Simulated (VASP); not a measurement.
# LiB9N9 in VASP: single point with PBE

Aim: the single point of LiB9N9 with PBE.

Program: VASP 6.6.1. These are calculated values, not measurements. Logs are shortened: lines on timing, memory, paths and dates and some standing lists are left out, and cuts for length are marked.

### Step 1. The cell of the first run

The cell holds a slab with vacuum, 19 atoms: a = 7.530 Å, b = 7.530 Å, c = 11.000 Å, α = 90.00°, β = 90.00°, γ = 120.00°.

### Step 2. Single point, PBE, collinear spin

INCAR reads:

```
PREC = Accurate
ENCUT = 520
EDIFF = 1E-6
ISMEAR = 0
SIGMA = 0.02
LREAL = Auto
LASPH = True
NELM = 150
ALGO = Normal
ISIF = 2
LWAVE = False
LCHARG = False
ISPIN = 2
MAGMOM = 0 0 0 0 0 0 0 0 0 0 0 0 0 0 0 0 0 0 0.46
LORBIT = 11
GGA = PE
NBANDS = 56
```

KPOINTS reads:

```
regular mesh
0
Gamma
  2 2 1
```

POSCAR reads:

```
LiB9N9
1.0
    7.5300000000      0.0000000000      0.0000000000
   -3.7650000000      6.5211710000      0.0000000000
    0.0000000000      0.0000000000     11.0000000000
B N Li
9 9 1
Direct
   -0.0036352646     -0.0053855358      0.0811256364
   -0.0036705762      0.3279159525      0.0811303636
   -0.0037106378      0.6612456566      0.0812708182
    0.3297564545     -0.0053059489      0.0812897273
    0.3297501142      0.3279403346      0.0812554545
    0.3297722741      0.6612800063      0.0812728182
    0.6630569456     -0.0053729614      0.0812766364
    0.6630337278      0.3279524490      0.0811659091
    0.6630446934      0.6612697321      0.0811300000
    0.2186008963      0.1057290171      0.0812544545
    0.2186003165      0.4390553476      0.0812918182
    0.2185948205      0.7723885787      0.0813775455
    0.5519373512      0.1057310106      0.0812751818
    0.5519371974      0.4390627082      0.0812461818
    0.5519400624      0.7723948659      0.0812570909
    0.8852626779      0.1057234966      0.0812220909
    0.8852584799      0.4390582612      0.0812256364
    0.8852593789      0.7723917990      0.0812208182
    0.2333965017      0.6840904801      0.4440755455
```

Potentials or basis: VASP PAW PBE potentials, release 64 (B, N, Li_sv).

Run with:

```
> cat potpaw_PBE.64/B/POTCAR potpaw_PBE.64/N/POTCAR potpaw_PBE.64/Li_sv/POTCAR > POTCAR
> mpirun -np 1 vasp_std > vasp.out
```

OUTCAR:

```text
PREC = Accurate
   ENCUT = 520
   EDIFF = 1E-6
   ISMEAR = 0
   LREAL = Auto
   LASPH = True
   NELM = 150
   ISIF = 2
   ISPIN = 2
   LORBIT = 11
   GGA = PE

 ion  position               nearest neighbor table
   1  0.996  0.995  0.081-  16 1.45  18 1.45  10 1.45
   2  0.996  0.328  0.081-  16 1.45  17 1.45  11 1.45
   3  0.996  0.661  0.081-  18 1.45  17 1.45  12 1.45
   4  0.330  0.995  0.081-  13 1.45  10 1.45  12 1.45
   5  0.330  0.328  0.081-  14 1.45  10 1.45  11 1.45
   6  0.330  0.661  0.081-  15 1.45  11 1.45  12 1.45
[... 10 lines left out ...]
  17  0.885  0.439  0.081-   3 1.45   2 1.45   8 1.45
  18  0.885  0.772  0.081-   3 1.45   9 1.45   1 1.45
  19  0.233  0.684  0.444-

  LATTYP: Found a hexagonal cell.
 ALAT       =     7.5300000000
 C/A-ratio  =     1.4608233732

  Lattice vectors:

 A1 = (   7.5300000000,   0.0000000000,   0.0000000000)
 A2 = (  -3.7650000000,   6.5211710000,   0.0000000000)
 A3 = (   0.0000000000,   0.0000000000,  11.0000000000)

Analysis of symmetry for initial positions (statically):
=====================================================================
 Subroutine PRICEL returns:
 Original cell was already a primitive cell.

 Routine SETGRP: Setting up the symmetry group for a
 hexagonal supercell.

 Subroutine GETGRP returns: Found  1 space group operations
 (whereof  1 operations were pure point group operations)
 out of a pool of 24 trial point group operations.

The static configuration has the point symmetry C_1 .

Analysis of symmetry for dynamics (positions and initial velocities):
=====================================================================
 Subroutine PRICEL returns:
 Original cell was already a primitive cell.

 Routine SETGRP: Setting up the symmetry group for a
 hexagonal supercell.

 Subroutine GETGRP returns: Found  1 space group operations
 (whereof  1 operations were pure point group operations)
 out of a pool of 24 trial point group operations.

The dynamic configuration has the point symmetry C_1 .

Analysis of structural, dynamic, and magnetic symmetry:
=====================================================================
 Subroutine PRICEL returns:
 Original cell was already a primitive cell.

 Routine SETGRP: Setting up the symmetry group for a
 hexagonal supercell.

 Subroutine GETGRP returns: Found  1 space group operations
 (whereof  1 operations were pure point group operations)
 out of a pool of 24 trial point group operations.

The overall configuration has the point symmetry C_1 .

 Subroutine INISYM returns: Found  1 space group operations
 (whereof  1 operations are pure point group operations),
 and found     1 'primitive' translations

----------------------------------------------------------------------------------------

                                     Primitive cell

  volume of cell :     540.1486

  direct lattice vectors                    reciprocal lattice vectors
     7.530000000  0.000000000  0.000000000     0.132802125  0.076673346  0.000000000
    -3.765000000  6.521171000  0.000000000     0.000000000  0.153346692  0.000000000
     0.000000000  0.000000000 11.000000000     0.000000000  0.000000000  0.090909091

  length of vectors
     7.530000000  7.529999748 11.000000000     0.153346687  0.153346692  0.090909091

  position of ions in fractional coordinates (direct lattice)
     0.996364735  0.994614464  0.081125636
     0.996329424  0.327915952  0.081130364
     0.996289362  0.661245657  0.081270818
     0.329756455  0.994694051  0.081289727
     0.329750114  0.327940335  0.081255455
     0.329772274  0.661280006  0.081272818
[... 11 lines left out ...]
     0.885259379  0.772391799  0.081220818
     0.233396502  0.684090480  0.444075545

  ion indices of the primitive-cell ions
   primitive index   ion index
                 1           1
                 2           2
                 3           3
                 4           4
                 5           5
[... 45 lines left out ...]
  0.000000  0.500000  0.000000      1.000000
  0.500000  0.500000  0.000000      1.000000
   k-points           NKPTS =      4   k-points in BZ     NKDIM =      4   number of bands    NBANDS=     56
   number of dos      NEDOS =    301   number of ions     NIONS =     19
   total plane-waves  NPLWV = 263424
   dimension x,y,z NGX =    56 NGY =   56 NGZ =   84
   dimension x,y,z NGXF=   112 NGYF=  112 NGZF=  168
   ions per type =               9   9   1
   NGX,Y,Z   is equivalent  to a cutoff of  12.36, 12.36, 12.70 a.u.
   NGXF,Y,Z  is equivalent  to a cutoff of  24.73, 24.73, 25.39 a.u.
 SYSTEM =  unknown system
   PREC   = accura    normal or accurate (medium, high low for compatibility)
   ISTART =      0    job   : 0-new  1-cont  2-samecut
   ICHARG =      2    charge: 1-file 2-atom 10-const
   ISPIN  =      2    spin polarized calculation?
   LNONCOLLINEAR =      F non collinear calculations
   LSORBIT =      F    spin-orbit coupling
   LASPH  =      T    aspherical Exc in radial PAW
   ENCUT  =  520.0 eV  38.22 Ry    6.18 a.u.  14.00 14.00 20.45*2*pi/ulx,y,z
   NELM   =    150;   NELMIN=  2; NELMDL= -5     # of ELM steps
   EDIFF  = 0.1E-05   stopping-criterion for ELM
   LREAL  =      T    real-space projection
   EDIFFG = 0.1E-04   stopping-criterion for IOM
   NSW    =      0    number of steps for IOM
   IBRION =     -1    ionic relax: 0-MD 1-quasi-New 2-CG
   NFREE  =      0    steps in history (QN), initial steepest desc. (CG)
   ISIF   =      2    stress and relaxation
   ISYM   =      2    0-nonsym 1-usesym 2-fastsym
   POTIM  = 0.5000    time-step for ionic-motion
   TEBEG  =    0.0;   TEEND  =   0.0 temperature during run
   PSTRESS=    0.0 pullay stress
   NELECT =      75.0000    total number of electrons
   NUPDOWN=      -1.0000    fix difference up-down
   EMIN   =  10.00;   EMAX   =-10.00  energy-range for DOS
   EFERMI =   0.00;   METHOD = LEGACY
   ISMEAR =     0;   SIGMA  =   0.02  broadening in eV -4-tet -1-fermi 0-gaus
   EFERMI_NEDOS =   21; number of points for ismear=-14 and -15
   IALGO  =     38    algorithm
   IMIX   =      4    mixing-type and parameters
     AMIX     =   0.40;   BMIX     =  1.00
     AMIX_MAG =   1.60;   BMIX_MAG =  1.00
  volume/ion in A,a.u.               =      28.43       191.85
  Fermi-wavevector in a.u.,A,eV,Ry     =   0.847730  1.601977  9.777772  0.718646
  Thomas-Fermi vector in A             =   1.963282
   LORBIT       =     11    0 simple, 1 ext, 2 COOP (PROOUT), +10 PAW based schemes
   GGA     = PE    functional components
   LHFCALC =     F    Hartree Fock is set to
   AEXX    =    0.0000 exact exchange contribution
   IVDW    =     0    specifies the selected vdW correction
   LEPSILON=     F    determine dielectric tensor
   LRPA    =     F    only Hartree local field effects (RPA)
 spin polarized calculation
 Gauss-broadening in eV      SIGMA  =   0.02
  energy-cutoff  :      520.00
  volume of cell :      540.15
 maximum number of plane-waves:     14526
   NGX = 29   NGY = 29   NGZ = 41

 number of electron      75.0000008 magnetization       1.0000048

 Free energy of the ion-electron system (eV)
  ---------------------------------------------------
  ext. energy  EPLUGINS =         0.00000000
  ---------------------------------------------------
  free energy    TOTEN  =      -158.74113296 eV

  energy without entropy =     -158.74113296  energy(sigma->0) =     -158.74113296

 E-fermi :  -0.3270     XC(G=0):  -4.3421

 val. band max:       -0.4404308949   @ k =   0.5000  -0.0000   0.0000
 cond. band min:       0.6448906073   @ k =   0.0000   0.0000   0.0000
 fundamental gap:      1.0853215022
 Fermi energy:        -0.3269847814

 spin component 1

 k-point     1 :       0.0000    0.0000    0.0000
  band No.  band energies     occupation
      1     -49.0578      1.00000
      2     -20.7790      1.00000
      3     -18.8543      1.00000
      4     -18.8495      1.00000
      5     -18.8482      1.00000
      6     -18.8452      1.00000
[... 197 lines left out ...]
     48       2.9253      0.00000
     49       3.3631      0.00000
 Fermi energy:        -0.3269847814

 spin component 2

 k-point     1 :       0.0000    0.0000    0.0000
  band No.  band energies     occupation
      1     -48.8340      1.00000
      2     -20.7774      1.00000
      3     -18.8507      1.00000
      4     -18.8477      1.00000
      5     -18.8462      1.00000
      6     -18.8443      1.00000
[... 197 lines left out ...]
     48       3.5486      0.00000
     49       3.7895      0.00000
 [bands above 49 left out]

------------------------ aborting loop because EDIFF is reached ----------------------------------------

  FORCE on cell =-STRESS in cart. coord.  units (eV):
  Direction    XX          YY          ZZ          XY          YZ          ZX
  --------------------------------------------------------------------------------------
  -------------------------------------------------------------------------------------
  Total        1.0765866      1.0741652     -0.3407224     -0.0006134     -0.0000746     -0.0018793
  in kB        3.1933485      3.1861659     -1.0106435     -0.0018193     -0.0002212     -0.0055743
  external PRESSURE =       1.7896236 kB  Pullay stress =       0.0000000 kB

 VOLUME and BASIS-vectors are now :
 -----------------------------------------------------------------------------
  energy-cutoff  :      520.00
  volume of cell :      540.15
      direct lattice vectors                 reciprocal lattice vectors
     7.530000000  0.000000000  0.000000000     0.132802125  0.076673346  0.000000000
    -3.765000000  6.521171000  0.000000000     0.000000000  0.153346692  0.000000000
     0.000000000  0.000000000 11.000000000     0.000000000  0.000000000  0.090909091

 POSITION                                       TOTAL-FORCE (eV/Angst)
 -----------------------------------------------------------------------------------
      3.75790      6.48605      0.89238         0.003041      0.003603      0.016602
      6.26776      2.13840      0.89243         0.007226     -0.001419      0.016619
      5.01247      4.31210      0.89398        -0.002143      0.001338     -0.005475
     -1.26196      6.48657      0.89419        -0.002584      0.006693     -0.004444
      1.24832      2.13855      0.89381        -0.003225     -0.003859     -0.000606
     -0.00653      4.31232      0.89400        -0.001587     -0.007185      0.004465
[... 11 lines left out ...]
      3.75795      5.03690      0.89343         0.000338     -0.001499     -0.008450
     -0.81812      4.46107      4.88483        -0.000429     -0.001151     -0.001781
 -----------------------------------------------------------------------------------
    total drift:                               -0.003700     -0.001922     -0.000808

  FREE ENERGIE OF THE ION-ELECTRON SYSTEM (eV)
  ---------------------------------------------------
  free  energy   TOTEN  =      -158.7411329622 eV

  energy  without entropy=     -158.7411329622  energy(sigma->0) =     -158.74113296

 total charge

# of ion       s       p       d       tot
------------------------------------------
    1        0.741   1.417   0.000   2.159
    2        0.741   1.417   0.000   2.159
    3        0.741   1.418   0.000   2.159
    4        0.741   1.418   0.000   2.159
    5        0.741   1.418   0.000   2.159
    6        0.741   1.418   0.000   2.159
[... 11 lines left out ...]
   18        1.224   2.790   0.000   4.014
   19        2.036   0.000   0.000   2.037
--------------------------------------------------
tot         19.725  37.861   0.000  57.586

 magnetization (x)

# of ion       s       p       d       tot
------------------------------------------
    1       -0.000  -0.000   0.000  -0.000
    2        0.000   0.000   0.000   0.000
    3        0.000   0.000   0.000   0.000
    4        0.000   0.000   0.000   0.000
    5       -0.000   0.000   0.000   0.000
    6        0.000   0.000   0.000   0.000
[... 11 lines left out ...]
   18        0.000   0.000   0.000   0.000
   19        0.056   0.000   0.000   0.056
--------------------------------------------------
tot          0.058   0.005   0.000   0.063
```

Wall time 14 min (1 thread of Intel Xeon Platinum 8375C at 2.90GHz (Ice Lake), shared host); peak memory 0.84 GiB.

Results:

| Property | Result |
| --- | --- |
| Free energy | -158.7411 eV |
| Largest force | 0.018 eV/Å |
| Band gap on the k mesh | 1.09 eV (least direct gap 1.33 eV) |
| Net moment | 1.00 μB per cell |
| Site moments | B -0.00, +0.00 (each value once); N +0.00; Li +0.06 μB |
| Valence electrons inside the program's atomic spheres | B 2.16; N 4.01; Li 2.04 |

Forces on the atoms (eV/Å):
```
B    0.003  0.004  0.017
B    0.007 -0.001  0.017
B   -0.002  0.001 -0.005
B   -0.003  0.007 -0.004
B   -0.003 -0.004 -0.001
B   -0.002 -0.007  0.004
B   -0.001  0.006 -0.005
B   -0.005 -0.002  0.011
B    0.004 -0.004  0.013
N    0.002 -0.001 -0.003
N   -0.001  0.000 -0.008
N   -0.001  0.003 -0.001
N    0.000 -0.002  0.001
N    0.002  0.001 -0.007
N    0.001  0.002 -0.004
N   -0.002  0.000 -0.010
N    0.000  0.001 -0.005
N    0.000 -0.001 -0.008
Li   0.000 -0.001 -0.002
```

Caveat: the k points lie up to 0.48 Å⁻¹ apart; the cutoff is under 1.25 times the usual one of these potentials, so pressure, stress and relaxed cells hold a basis-set (Pulay) error; there is no dipole correction, which matters where the two faces differ.
